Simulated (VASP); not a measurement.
Energy against volume of NbN (rock salt). All values below come from PBE GGA with D4 dispersion, VASP's PBE PAW potentials (set 64) (plane waves; VASP 6.6.1). Numerical set-up: 520 eV cut-off, 14×14×14 Γ-centred mesh, first-order Methfessel-Paxton smearing of 0.10 eV, potentials Nb_sv N.

| V (Å³/atom) | E (eV/atom) |
|---|---|
| 9.924 | -10.59095 |
| 10.241 | -10.62409 |
| 10.558 | -10.63332 |
| 10.874 | -10.62495 |

**Question.** Fit these four points and predict the energy of the run at 11.191 Å³/atom.

**Answer.** A cubic in V^(−2/3), the third-order Birch-Murnaghan form, passes through the four points with V0 = 10.55 Å³/atom and B0 = 298 GPa, and gives -10.6039 eV/atom there. The run gave -10.6004 eV/atom, +3.5 meV/atom from the fit; all five points give B0 = 316 GPa.

The compound is NbN in the rock salt structure, the cubic δ form, which competes with hexagonal ones. It was relaxed first.
